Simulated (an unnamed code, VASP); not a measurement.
# One calculation of SiGeH2, two programs

File INCAR:

```
SYSTEM = SiGeH2
PREC = Accurate
ENCUT = 520
EDIFF = 1E-6
ISMEAR = 0
SIGMA = 0.05
LREAL = .FALSE.
LASPH = .TRUE.
NELM = 80
ALGO = Fast
ISIF = 2
LWAVE = .FALSE.
LCHARG = .FALSE.
LDIPOL = .TRUE.
IDIPOL = 3
DIPOL = 0.5 0.5 0.383
GGA = PE
IVDW = 12
NBANDS = 30
```

Contents of KPOINTS:

```
regular mesh
0
G
  9 9 1
  0 0 0
```

Contents of POSCAR:

```
SiGeH2
1.0
    3.9484796475      0.0000000000      0.0000000000
   -1.9742398237      3.4194836811      0.0000000000
    0.0000000000      0.0000000000     25.0598163133
Si Ge H
2 2 4
Direct
    0.3333333333      0.6666666667      0.2705394201
    0.6666666667      1.3333333333      0.5251266077
    0.6666666667      0.3333333333      0.2413553677
    1.0000000000      1.0000000000      0.4959425553
    0.3333333333      0.6666666667      0.3304057800
    0.6666666667      0.3333333333      0.1795703505
    0.6666666667      1.3333333333      0.5849929676
    1.0000000000      1.0000000000      0.4341575381
```

Input for the unnamed code:

```yaml
crystal:
  lattice:
    - [3.9484796475, 0.0, 0.0]
    - [-1.9742398237, 3.4194836811, 0.0]
    - [0.0, 0.0, 25.0598163133]
  atoms:
    - { symbol: Si, position: [0.3333333333, 0.6666666667, 0.2705394201] }
    - { symbol: Ge, position: [0.6666666667, 0.3333333333, 0.2413553677] }
    - { symbol: H, position: [0.3333333333, 0.6666666667, 0.33040578] }
    - { symbol: H, position: [0.6666666667, 0.3333333333, 0.1795703505] }
    - { symbol: Si, position: [0.6666666667, 1.3333333333, 0.5251266077] }
    - { symbol: Ge, position: [1.0, 1.0, 0.4959425553] }
    - { symbol: H, position: [0.6666666667, 1.3333333333, 0.5849929676] }
    - { symbol: H, position: [1.0, 1.0, 0.4341575381] }
basis:
  ecutwfc: 420
kpoints:
  mp_grid: { grid: [9, 9, 1] }
hamiltonian:
  xc: pbe
  dispersion: d3bj
scf:
  occupations: { method: gaussian, width: 0.05 }
output:
  forces: true
  eigenvalues: true
efield:
  axis: 3
  dipole_correction: true
  ramp_width: 0.04
```

Alike in both runs: task single point; functional PBE; dispersion D3(BJ); k mesh 9 × 9 × 1; occupations gaussian, width 0.05 eV; no spin polarisation.

|  | VASP | unnamed code |
| --- | --- | --- |
| version | VASP 6.6.1 | unnamed code |
| potentials or method | VASP PAW PBE potentials, release 64 (Si, Ge_d, H) | scalar-relativistic, plane waves, PAW |
| plane-wave cutoff (eV) | 520 | 420 |
| valence electrons in the cell | 40 | 40 |

VASP gave:

* gap on the k mesh at the Fermi level (eV): 1.86
* least direct gap on the mesh (eV): 1.86
* rms of the force components (eV/Å): 0.012

**Question.** Estimate the unnamed code's values.

**Answer.** gap on the k mesh at the Fermi level (eV): 1.85; least direct gap on the mesh (eV): 1.85; rms of the force components (eV/Å): 0.008.

With one functional, cell and mesh, what is left measures potentials, basis and numerics.

Cost of the runs:

|  | unnamed code | VASP |
| --- | --- | --- |
| wall time | 13 s | not given |
| run on | 1 thread | 1 core |
| processor | Arm Neoverse V1 | Intel Xeon 6975P-C (Granite Rapids) |
| launch command | `dft run input.yaml --threads 1 --pin off --max-ram 3072MiB --backend cpu --events-out ev --progress --plain --runs-dir out` | `mpirun -np 1 vasp_std > vasp.out` |

Each run was timed once on a host shared with other jobs, which can slow it. A time includes anything else that the run computed. The unnamed code was a development build.
